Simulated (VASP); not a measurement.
Output of a VASP run:

OUTCAR:
```
 ion  position               nearest neighbor table
   1  0.000  0.000  0.000-   2 2.69   3 2.69   2 2.69   3 2.69   3 2.69   2 2.69
   2  0.333  0.667  0.233-   1 2.69   1 2.69   1 2.69
   3  0.667  0.333  0.767-   1 2.69   1 2.69   1 2.69
  LATTYP: Found a hexagonal cell.
 ALAT       =     3.8654731210
 C/A-ratio  =     1.6693449378
 Subroutine PRICEL returns:
 Original cell was already a primitive cell.
 Subroutine GETGRP returns: Found 12 space group operations
The static configuration has the point symmetry D_3d.
The dynamic configuration has the point symmetry D_3d.
The overall configuration has the point symmetry D_3d.
 Subroutine INISYM returns: Found 12 space group operations
 Subroutine IBZKPT returns following result:
 Found     28 irreducible k-points:

 Following reciprocal coordinates:
            Coordinates               Weight
  0.000000  0.000000  0.000000      1.000000
  0.142857 -0.000000  0.000000      6.000000
  0.285714  0.000000  0.000000      6.000000
  0.428571 -0.000000  0.000000      6.000000
  0.142857  0.142857  0.000000      6.000000
  0.285714  0.142857  0.000000     12.000000
  0.428571  0.142857  0.000000      6.000000
  0.285714  0.285714  0.000000      6.000000
  0.000000  0.000000  0.250000      2.000000
  0.142857 -0.000000  0.250000      6.000000
  0.000000  0.142857  0.250000      6.000000
  0.285714  0.000000  0.250000      6.000000
  0.000000  0.285714  0.250000      6.000000
  0.428571 -0.000000  0.250000      6.000000
  0.000000  0.428571  0.250000      6.000000
  0.142857  0.142857  0.250000     12.000000
  0.285714  0.142857  0.250000     12.000000
 -0.142857  0.428571  0.250000     12.000000
  0.428571  0.142857  0.250000     12.000000
  0.285714  0.285714  0.250000     12.000000
  0.000000  0.000000  0.500000      1.000000
  0.142857 -0.000000  0.500000      6.000000
  0.285714  0.000000  0.500000      6.000000
  0.428571 -0.000000  0.500000      6.000000
  0.142857  0.142857  0.500000      6.000000
  0.285714  0.142857  0.500000     12.000000
  0.428571  0.142857  0.500000      6.000000
  0.285714  0.285714  0.500000      6.000000
   k-points           NKPTS =     28   k-points in BZ     NKDIM =     28   number of bands    NBANDS=     19
   number of dos      NEDOS =    601   number of ions     NIONS =      3
   total plane-waves  NPLWV =  32928
   dimension x,y,z NGX =    28 NGY =   28 NGZ =   42
   dimension x,y,z NGXF=    56 NGYF=   56 NGZF=   84
   ions per type =               1   2
   PREC   = accura    normal or accurate (medium, high low for compatibility)
   ISTART =      0    job   : 0-new  1-cont  2-samecut
   ICHARG =      2    charge: 1-file 2-atom 10-const
   ISPIN  =      2    spin polarized calculation?
   LNONCOLLINEAR =      F non collinear calculations
   LSORBIT =      F    spin-orbit coupling
   INIWAV =      1    electr: 0-lowe 1-rand  2-diag
   ENCUT  =  400.0 eV  29.40 Ry    5.42 a.u.   6.30  6.30 10.52*2*pi/ulx,y,z
   NELM   =    100;   NELMIN=  2; NELMDL= -5     # of ELM steps
   EDIFF  = 0.1E-06   stopping-criterion for ELM
   LREAL  =      F    real-space projection
   NLSPLINE    = F    spline interpolate recip. space projectors
   LMAXMIX     =    4 max onsite mixed and CHGCAR
   VOSKOWN=      0    Vosko Wilk Nusair interpolation
   EDIFFG = 0.1E-05   stopping-criterion for IOM
   NSW    =      0    number of steps for IOM
   NBLOCK =      1;   KBLOCK =      1    inner block; outer block
   IBRION =     -1    ionic relax: 0-MD 1-quasi-New 2-CG
   NFREE  =      0    steps in history (QN), initial steepest desc. (CG)
   ISIF   =      2    stress and relaxation
   ISYM   =      2    0-nonsym 1-usesym 2-fastsym
   TEIN   =    0.0    initial temperature
   TEBEG  =    0.0;   TEEND  =   0.0 temperature during run
   SMASS  =  -3.00    Nose mass-parameter (am)
   PSTRESS=    0.0 pullay stress
   NELECT =      27.0000    total number of electrons
   EFERMI =   0.00;   METHOD = LEGACY
...
```

### OSZICAR
```
       N       E                     dE             d eps       ncg     rms          rms(c)
DAV:   1     0.140321076053E+03    0.14032E+03   -0.12741E+04  2568   0.108E+03
DAV:   2    -0.374777108090E+02   -0.17780E+03   -0.17080E+03  2450   0.287E+02
DAV:   3    -0.505152811875E+02   -0.13038E+02   -0.12950E+02  2398   0.812E+01
DAV:   4    -0.507232009347E+02   -0.20792E+00   -0.20762E+00  2493   0.112E+01
DAV:   5    -0.507261896740E+02   -0.29887E-02   -0.29883E-02  2457   0.144E+00    0.974E+00
DAV:   6    -0.472527549412E+02    0.34734E+01   -0.89378E+00  2431   0.357E+01    0.107E+01
DAV:   7    -0.454829465307E+02    0.17698E+01   -0.87210E-01  2206   0.888E+00    0.716E+00
DAV:   8    -0.446580566687E+02    0.82489E+00   -0.27218E-01  2194   0.609E+00    0.397E+00
DAV:   9    -0.449912190457E+02   -0.33316E+00   -0.37093E-01  2140   0.613E+00    0.968E-01
DAV:  10    -0.450215056709E+02   -0.30287E-01   -0.37546E-02  2351   0.232E+00    0.277E-01
DAV:  11    -0.450681435543E+02   -0.46638E-01   -0.23128E-02  2176   0.135E+00    0.163E-01
DAV:  12    -0.450697182149E+02   -0.15747E-02   -0.13813E-03  2347   0.464E-01    0.104E-01
DAV:  13    -0.450697325647E+02   -0.14350E-04   -0.57908E-04  2245   0.183E-01    0.486E-02
DAV:  14    -0.450698959310E+02   -0.16337E-03   -0.15344E-04  2270   0.120E-01    0.245E-02
DAV:  15    -0.450699037296E+02   -0.77986E-05   -0.16369E-05  2365   0.452E-02    0.172E-02
DAV:  16    -0.450699026113E+02    0.11184E-05   -0.16352E-05  2221   0.293E-02    0.111E-02
DAV:  17    -0.450699010380E+02    0.15732E-05   -0.31621E-06  2256   0.209E-02    0.270E-03
DAV:  18    -0.450699008621E+02    0.17594E-06   -0.34572E-07  2316   0.483E-03    0.243E-03
DAV:  19    -0.450699005263E+02    0.33578E-06   -0.98438E-08  1570   0.326E-03    0.135E-03
DAV:  20    -0.450699003775E+02    0.14885E-06   -0.86781E-08  1301   0.268E-03    0.533E-04
DAV:  21    -0.450699005241E+02   -0.14660E-06   -0.29151E-08  1178   0.119E-03    0.283E-04
DAV:  22    -0.450699005144E+02    0.96938E-08   -0.32781E-09  1163   0.533E-04
   1 F= -.45069901E+02 E0= -.45069901E+02  d E =0.000000E+00  mag=     5.0000
       N       E                     dE             ncg
       N       E                     dE             ncg
```

File OUTCAR:
```
------------------------ aborting loop because EDIFF is reached ----------------------------------------
  FORCE on cell =-STRESS in cart. coord.  units (eV):
  Direction    XX          YY          ZZ          XY          YZ          ZX
  --------------------------------------------------------------------------------------
  Total       -0.0217911     -0.0217911     -0.0323049     -0.0000000      0.0000000      0.0000000
  in kB       -0.4181248     -0.4181248     -0.6198611     -0.0000000      0.0000000      0.0000000
  external PRESSURE =      -0.4853703 kB  Pullay stress =       0.0000000 kB
  volume of cell :       83.50
      direct lattice vectors                 reciprocal lattice vectors
     3.865473121  0.000000000  0.000000000     0.258700544  0.149360832  0.000000000
    -1.932736560  3.347597852  0.000000000     0.000000000  0.298721664  0.000000000
     0.000000000  0.000000000  6.452807987     0.000000000  0.000000000  0.154971293
 POSITION                                       TOTAL-FORCE (eV/Angst)
 -----------------------------------------------------------------------------------
      0.00000      0.00000      0.00000        -0.000000      0.000000      0.000000
     -0.00000      2.23173      1.50594        -0.000000     -0.000000      0.016768
      1.93274      1.11586      4.94687         0.000000      0.000000     -0.016768
 -----------------------------------------------------------------------------------
    total drift:                               -0.000000     -0.000000      0.000000
  FREE ENERGIE OF THE ION-ELECTRON SYSTEM (eV)
  ---------------------------------------------------
  free  energy   TOTEN  =       -45.0699005144 eV

  energy  without entropy=      -45.0699005144  energy(sigma->0) =      -45.06990051

 total charge

# of ion       s       p       d       tot
------------------------------------------
    1        0.200   6.140   4.896  11.236
    2        1.606   3.303   0.017   4.926
    3        1.606   3.303   0.017   4.926
--------------------------------------------------
tot          3.412  12.746   4.931  21.088

 magnetization (x)

# of ion       s       p       d       tot
------------------------------------------
    1        0.034   0.024   4.465   4.523
    2        0.009   0.070   0.005   0.084
    3        0.009   0.070   0.005   0.084
--------------------------------------------------
tot          0.051   0.164   4.476   4.691
```
(Selected blocks of OUTCAR.)

File POSCAR:
```
MnBr2
1
    3.8654731210     0.0000000000     0.0000000000
   -1.9327365605     3.3475978522     0.0000000000
    0.0000000000     0.0000000000     6.4528079866
Mn Br
1 2
Direct
  0.0000000000   0.0000000000   0.0000000000
  0.3333330000   0.6666670000   0.2333773543
  0.6666670000   0.3333330000   0.7666226457
```

Question: Write an INCAR and KPOINTS that could have produced this output.

Answer: Several could match; the one computed here: the input of the run itself, r2SCAN meta-GGA, plane waves, VASP's PBE PAW potentials (set 64).

KPOINTS_OPT:
```
k-points along high-symmetry lines
6
Line-mode
Reciprocal
  0.000000   0.000000   0.000000 ! GAMMA
  0.500000   0.000000   0.000000 ! M

  0.500000   0.000000   0.000000 ! M
  0.333333   0.333333   0.000000 ! K

  0.333333   0.333333   0.000000 ! K
  0.000000   0.000000   0.000000 ! GAMMA

  0.000000   0.000000   0.000000 ! GAMMA
  0.000000   0.000000   0.500000 ! A

  0.000000   0.000000   0.500000 ! A
  0.500000   0.000000   0.500000 ! L

  0.500000   0.000000   0.500000 ! L
  0.333333   0.333333   0.500000 ! H

  0.333333   0.333333   0.500000 ! H
  0.000000   0.000000   0.500000 ! A

  0.500000   0.000000   0.500000 ! L
  0.500000   0.000000   0.000000 ! M

  0.333333   0.333333   0.500000 ! H
  0.333333   0.333333   0.000000 ! K
```

INCAR:
```
SYSTEM  =  MnBr2
PREC  =  Accurate; ENCUT  =  400; LREAL  =  F
LASPH  =  T
EDIFF  =  1E-7; NELM  =  100; ALGO  =  Normal
LMAXMIX  =  4; LMIXTAU  =  T
ISMEAR  =  -5
METAGGA  =  R2SCAN
ISPIN  =  2
ISIF  =  2
LWAVE  =  F; LCHARG  =  F; LORBIT  =  11
NEDOS  =  601
LEFG  =  T
```

### KPOINTS
```
Automatic mesh
0
Gamma
7 7 4
0 0 0
```

POTCAR, in this order: Mn_pv Br (PBE.64 set). Program: vasp_std. The INCAR's line for the spin-polarised start is left out here.

The run has a spin-polarised start. Other spin orders were not tried in this run.

The structure comes from a computed database's MnBr2 entry (P-3m1); how it stands against other phases isn't given here. It was relaxed first.
